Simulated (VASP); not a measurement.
Input:

```
CELL_PARAMETERS angstrom
     10.93707     0.00000     0.00000
      0.00000    10.93707     0.00000
      0.00000     0.00000    10.93707
ATOMIC_POSITIONS crystal
  Si 0.50000 0.00000 0.00000
  Si 0.62500 0.12500 0.12500
  Si 0.75000 0.25000 0.00000
  Si 0.87500 0.37500 0.12500
  Si 0.75000 0.00000 0.25000
  Si 0.87500 0.12500 0.37500
  Si 0.00000 0.00000 0.00000
  Si 0.12500 0.12500 0.12500
  Si 0.25000 0.25000 0.00000
  Si 0.37397 0.37349 0.12512
  Si 0.50000 0.50000 0.00000
  Si 0.62500 0.62500 0.12500
  Si 0.75000 0.75000 0.00000
  Si 0.87500 0.87500 0.12500
  Si 0.25000 0.00000 0.25000
  Si 0.37110 0.12069 0.37180
  Si 0.49776 0.24604 0.25393
  Si 0.62543 0.37930 0.37866
  Si 0.75000 0.50000 0.25000
  Si 0.87500 0.62500 0.37500
  Si 0.50000 0.00000 0.50000
  Si 0.62500 0.12500 0.62500
  Si 0.75000 0.25000 0.50000
  Si 0.87500 0.37500 0.62500
  Si 0.75000 0.00000 0.75000
  Si 0.87500 0.12500 0.87500
  Si 0.00000 0.50000 0.00000
  Si 0.12500 0.62500 0.12500
  Si 0.25000 0.75000 0.00000
  Si 0.37500 0.87500 0.12500
  Si 0.00000 0.25000 0.25000
  Si 0.12608 0.37284 0.37661
  Si 0.24714 0.50206 0.25108
  Si 0.37597 0.62676 0.37537
  Si 0.50000 0.75000 0.25000
  Si 0.62500 0.87500 0.37500
  Si 0.00000 0.00000 0.50000
  Si 0.12500 0.12500 0.62500
  Si 0.25366 0.24926 0.50048
  Si 0.37612 0.37931 0.62652
  Si 0.49951 0.49746 0.50355
  Si 0.62500 0.62500 0.62500
  Si 0.75000 0.75000 0.50000
  Si 0.87500 0.87500 0.62500
  Si 0.25000 0.00000 0.75000
  Si 0.37500 0.12500 0.87500
  Si 0.50000 0.25000 0.75000
  Si 0.62500 0.37500 0.87500
  Si 0.75000 0.50000 0.75000
  Si 0.87500 0.62500 0.87500
  Si 0.00000 0.75000 0.25000
  Si 0.12500 0.87500 0.37500
  Si 0.00000 0.50000 0.50000
  Si 0.12500 0.62500 0.62500
  Si 0.25000 0.75000 0.50000
  Si 0.37500 0.87500 0.62500
  Si 0.00000 0.25000 0.75000
  Si 0.12500 0.37500 0.87500
  Si 0.25000 0.50000 0.75000
  Si 0.37500 0.62500 0.87500
  Si 0.50000 0.75000 0.75000
  Si 0.62500 0.87500 0.87500
  Si 0.00000 0.75000 0.75000
  Si 0.12500 0.87500 0.87500
  Cu 0.37613 0.37755 0.37540
```
Cell charge -2.

Method: PBE GGA, VASP's PBE PAW potentials (set 64) (plane waves; VASP). Numerical set-up: PREC = Normal, LREAL = Auto, ISYM = 0, NELECT = 269.0, EDIFF = 1E-5, 400 eV cut-off, 1×1×1 Γ-centred mesh, Gaussian smearing of 0.050 eV, potentials Si Cu. Starting moments (MAGMOM): 65*0.0154. The cell's moment is fixed (NUPDOWN = 1).

The cell is charged, with a uniform compensating background. Interstitial Cu is a donor in Si, so the added electrons go into the host's conduction band and spread over the cell: this isn't a true -2 state bound at the defect. The supercell is sampled at Γ alone, which is coarse: total energies, pressure and levels can be off, energies of defects by several tenths of an eV.

Q: The ions are relaxed. What does this cell relax into?

A: 
```
CELL_PARAMETERS angstrom
     10.93707     0.00000     0.00000
      0.00000    10.93707     0.00000
      0.00000     0.00000    10.93707
ATOMIC_POSITIONS crystal
  Si 0.49984 0.99880 0.99893
  Si 0.62747 0.12251 0.12275
  Si 0.75148 0.25009 0.99900
  Si 0.87500 0.37503 0.12514
  Si 0.75128 0.99868 0.25021
  Si 0.87501 0.12470 0.37495
  Si 0.99965 0.99985 0.99975
  Si 0.12492 0.12500 0.12513
  Si 0.25013 0.25013 0.99901
  Si 0.37471 0.37487 0.12455
  Si 0.49961 0.49950 0.99922
  Si 0.62464 0.62452 0.12535
  Si 0.74990 0.74994 0.00005
  Si 0.87484 0.87502 0.12510
  Si 0.24969 0.99831 0.24993
  Si 0.37477 0.12295 0.37502
  Si 0.50204 0.24734 0.24842
  Si 0.62584 0.37509 0.37569
  Si 0.75089 0.49956 0.25042
  Si 0.87497 0.62486 0.37497
  Si 0.49981 0.99813 0.49993
  Si 0.62454 0.12513 0.62472
  Si 0.75144 0.25018 0.50003
  Si 0.87509 0.37500 0.62560
  Si 0.74985 0.00000 0.74993
  Si 0.87480 0.12496 0.87486
  Si 0.99847 0.49980 0.99892
  Si 0.12207 0.62776 0.12239
  Si 0.25015 0.75131 0.99865
  Si 0.37501 0.87494 0.12477
  Si 0.99886 0.25017 0.25037
  Si 0.12400 0.37483 0.37530
  Si 0.24695 0.50263 0.24768
  Si 0.37502 0.62617 0.37527
  Si 0.49986 0.75121 0.25019
  Si 0.62545 0.87478 0.37494
  Si 0.99873 0.99889 0.49989
  Si 0.12262 0.12249 0.62768
  Si 0.24846 0.24764 0.50241
  Si 0.37531 0.37532 0.62694
  Si 0.50284 0.50310 0.50354
  Si 0.62808 0.62814 0.62830
  Si 0.75173 0.75137 0.49988
  Si 0.87515 0.87527 0.62507
  Si 0.25014 0.99866 0.75150
  Si 0.37497 0.12464 0.87516
  Si 0.50002 0.25013 0.75178
  Si 0.62532 0.37498 0.87555
  Si 0.75138 0.49978 0.75172
  Si 0.87511 0.62493 0.87506
  Si 0.99832 0.75125 0.25018
  Si 0.12428 0.87488 0.37492
  Si 0.99875 0.49970 0.50001
  Si 0.12509 0.62473 0.62494
  Si 0.25001 0.75140 0.49998
  Si 0.37498 0.87483 0.62572
  Si 0.99873 0.25010 0.75150
  Si 0.12449 0.37498 0.87534
  Si 0.24985 0.49986 0.75169
  Si 0.37504 0.62495 0.87526
  Si 0.49985 0.75134 0.75190
  Si 0.62493 0.87524 0.87518
  Si 0.99994 0.75010 0.75001
  Si 0.12496 0.87498 0.87495
  Cu 0.37576 0.37732 0.37533
```
Cell charge -2. The cell ends with 1.00 μB, on the first 30 sites 0.00 0.00 0.00 0.00 0.00 0.00 0.00 0.00 0.00 0.00 0.00 0.00 0.00 0.00 0.00 0.00 0.00 0.00 0.00 0.00 0.00 0.00 0.00 0.00 0.00 0.00 0.00 0.00 0.00 0.00 μB.

Q: How much energy does the relaxation gain?

A: The energy (σ→0) changes by -3.1 meV/atom, in 10 ionic steps.

```json
[
 {"step": "1", "E(σ→0) (eV)": "-330.2465", "max force (eV/Å)": "1.108", "pressure (GPa)": "3.33", "volume (Å³)": "1308.29"},
 {"step": "2", "E(σ→0) (eV)": "-330.3951", "max force (eV/Å)": "0.415", "pressure (GPa)": "3.26", "volume (Å³)": "1308.29"},
 {"step": "3", "E(σ→0) (eV)": "-330.3976", "max force (eV/Å)": "0.449", "pressure (GPa)": "3.25", "volume (Å³)": "1308.29"},
 {"step": "4", "E(σ→0) (eV)": "-330.4249", "max force (eV/Å)": "0.172", "pressure (GPa)": "3.23", "volume (Å³)": "1308.29"},
 {"step": "5", "E(σ→0) (eV)": "-330.4332", "max force (eV/Å)": "0.175", "pressure (GPa)": "3.22", "volume (Å³)": "1308.29"},
 {"step": "6", "E(σ→0) (eV)": "-330.4431", "max force (eV/Å)": "0.049", "pressure (GPa)": "3.20", "volume (Å³)": "1308.29"},
 {"step": "7", "E(σ→0) (eV)": "-330.4445", "max force (eV/Å)": "0.075", "pressure (GPa)": "3.19", "volume (Å³)": "1308.29"},
 {"step": "8", "E(σ→0) (eV)": "-330.4468", "max force (eV/Å)": "0.033", "pressure (GPa)": "3.20", "volume (Å³)": "1308.29"},
 {"step": "9", "E(σ→0) (eV)": "-330.4471", "max force (eV/Å)": "0.034", "pressure (GPa)": "3.19", "volume (Å³)": "1308.29"},
 {"step": "10", "E(σ→0) (eV)": "-330.4480", "max force (eV/Å)": "0.018", "pressure (GPa)": "3.18", "volume (Å³)": "1308.29"}
]
```

The cell is a supercell with a defect, built from Si (diamond): Cu_i, charge -2.
